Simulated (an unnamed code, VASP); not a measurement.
# Two plane-wave programs on HfSiF

```xyz
3
Lattice="2.9684 0.0000 0.0000 -1.4842 2.5707 0.0000 0.0000 0.0000 8.2613" Properties=species:S:1:pos:R:3 pbc="T T T"
Hf    0.0000    0.0000    0.9909
Si    0.0000    0.0000    3.6385
F     1.4842    0.8569    7.7764
```

Alike in both runs: functional PBE; k mesh 18 × 18 × 6; occupations gaussian, width 0.1 eV; no spin polarisation.

The unnamed code relaxed the structure, and its values are those at the end. VASP's run is a single point on that final structure, the one shown.

```csv
,VASP,unnamed code
version,VASP 6.6.1,unnamed code
potentials or method,"VASP PAW PBE potentials, release 64 (Hf_pv, Si, F)","scalar-relativistic, plane waves, PAW"
plane-wave cutoff (eV),520,420
valence electrons in the cell,21,37
```

|  | VASP | unnamed code | unnamed code less VASP |
| --- | --- | --- | --- |
| gap on the k mesh at the Fermi level (eV) | none | none | - |
| pressure (GPa) | -0.6 | 0.0 | +0.65 |
| rms of the force components (eV/Å) | 0.072 | 0.001 | -0.0711 |

A gap of «none» marks a metal or a gap that the smearing closes. The functional is the same, so the differences come from potentials, cutoffs and numerics. The two sets of potentials don't hold the same shells in valence.

Caveats: an odd number of electrons without spin polarisation forces a metal; a magnetic or distorted state may lie lower. The runs have no spin-orbit coupling, so splittings on Hf are missing.

Cost of the runs:

- unnamed code: 6.1 min of wall time on 1 thread of an Intel Xeon at 2.7 GHz, started by `dft run input.yaml --threads 1 --pin off --max-ram 2560MiB --backend cpu --events-out ev --progress --plain --runs-dir out`.

Each run was timed once on a host shared with other jobs, which can slow it. The unnamed code's time covers its whole relaxation, of 13 steps. The unnamed code was a development build.
